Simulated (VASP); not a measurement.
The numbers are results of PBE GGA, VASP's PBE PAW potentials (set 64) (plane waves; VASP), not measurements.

The input files of a VASP run:

**POSCAR**
```
SnS2
1
    1.8250000000    -3.1609930000     0.0000000000
    1.8250000000     3.1609930000     0.0000000000
    0.0000000000     0.0000000000     5.9000000000
Sn S
1 2
Direct
  0.0000000000   0.0000000000   0.0000000000
  0.3333330000   0.6666670000   0.2500000000
  0.6666670000   0.3333330000   0.7500000000
```

INCAR:
```
# general
SYSTEM   =  SnS2
PREC     =  Accurate
ENCUT    =  700
LREAL    =  F
LASPH    =  T

# electronic loop
EDIFF    =  1E-6
NELM     =  100
ALGO     =  Normal
LMAXMIX  =  4

# smearing
ISMEAR   =  0
SIGMA    =  0.05

# functional
GGA      =  PE

# ions
ISIF     =  2

# output
LWAVE    =  F
LCHARG   =  F
```

File KPOINTS:
```
Automatic mesh
0
Gamma
8 8 4
0 0 0
```

POTCAR, in this order: Sn_d S (PBE.64 set). Program: vasp_std.

Task: Predict the energy per atom (σ→0), pressure.

Result: 
The energy per atom (σ→0) is -4.386 eV/atom and the pressure comes out as 3.20 GPa.

**OSZICAR**
```
...
DAV:   8    -0.131562820951E+02    0.68481E-03   -0.28793E-02  1596   0.184E+00    0.664E-01
DAV:   9    -0.131567190846E+02   -0.43699E-03   -0.25659E-03  1494   0.425E-01    0.148E-01
DAV:  10    -0.131567117402E+02    0.73444E-05   -0.33606E-04  1698   0.162E-01    0.797E-02
DAV:  11    -0.131567661146E+02   -0.54374E-04   -0.81631E-05  1422   0.605E-02    0.183E-02
DAV:  12    -0.131567676159E+02   -0.15013E-05   -0.35579E-06  1570   0.152E-02    0.158E-02
DAV:  13    -0.131567697277E+02   -0.21118E-05   -0.44057E-06  1366   0.170E-02    0.336E-03
DAV:  14    -0.131567697135E+02    0.14274E-07   -0.13217E-07   950   0.286E-03
   1 F= -.13156770E+02 E0= -.13156770E+02  d E =-.891142E-12
```

The compound is SnS2 in the 1T layered structure. The cell was not relaxed at this level. The run is one of a series of settings (ENCUT = 700 against the base run), some of them coarse on purpose.
